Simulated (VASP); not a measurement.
TiRuN2:

```
Ti Ru N
1.0
     0.00000    3.39187    3.39187
     3.39187    0.00000    3.39187
     3.39187    3.39187    0.00000
Ti Ru N
2 2 4
Direct
  0.25000 0.25000 0.25000
  0.00000 0.00000 0.00000
  0.50000 0.50000 0.50000
  0.75000 0.75000 0.75000
  0.62500 0.62500 0.12500
  0.62500 0.12500 0.62500
  0.62500 0.62500 0.62500
  0.12500 0.62500 0.62500
```

The cell was built by a generator and needn't be a form met in nature.

```yaml
Program: VASP 6.6.1
Task: relaxation of cell and atoms
Functional: PBE
Potentials_or_basis: VASP PAW PBE potentials, release 64 (Ti_sv, Ru_pv, N)
Cutoff: 520 eV
k_mesh: 4 × 4 × 4
Occupations: gaussian, width 0.15 eV
Spin: no spin polarisation
```

At the start: pressure 266.1 GPa; volume 9.76 Å³/atom.

Problem. Where does the relaxation end?

Solution. Over 12 steps the energy falls by 4020.3 meV/atom and the volume is 17.33 Å³/atom (+77.7 %); space group Fd-3m (No. 227, to 0.05 Å).

Step by step:
```csv
step,energy change (eV),largest force (eV/Å),pressure (GPa),volume (Å³)
1,0.0000,0.0000,266.14,78.05
2,121.1650,0.0000,-76.33,441.48
3,308.3455,0.0000,119.86,157.33
4,-15.8834,0.0000,-34.33,237.59
5,-22.0937,0.0000,-32.44,211.02
6,-27.4524,0.0000,-27.01,182.86
7,-29.4943,0.0000,-22.71,169.77
8,-30.3706,0.0000,-20.35,163.47
9,-30.7355,0.0000,-18.07,160.38
10,-30.2841,0.0000,33.28,118.95
11,-32.1015,0.0000,-0.94,139.34
12,-32.1625,0.0000,-0.16,138.65
```

Final structure:
```
Ti Ru N
1.0
     0.00000    4.10803    4.10803
     4.10803    0.00000    4.10803
     4.10803    4.10803    0.00000
Ti Ru N
2 2 4
Direct
  0.25000 0.25000 0.25000
  0.00000 0.00000 0.00000
  0.50000 0.50000 0.50000
  0.75000 0.75000 0.75000
  0.62500 0.62500 0.12500
  0.62500 0.12500 0.62500
  0.62500 0.62500 0.62500
  0.12500 0.62500 0.62500
```

Caveat: the k mesh is coarse (spacing up to 0.40 Å⁻¹), so the values aren't converged; the volume moved by over 15 % at a fixed basis, so the end points are rough; the relaxation stopped at a loose force limit of 0.08 eV/Å, so its end isn't a converged minimum.

Cost: the PBE cell relaxation behind this (8 atoms in its input) took 6 min (wall time) on one MPI rank of Intel Xeon 6975P-C (Granite Rapids). Launch command: `mpirun -np 1 vasp_std > vasp.out`. The host was shared, so the time is rough.
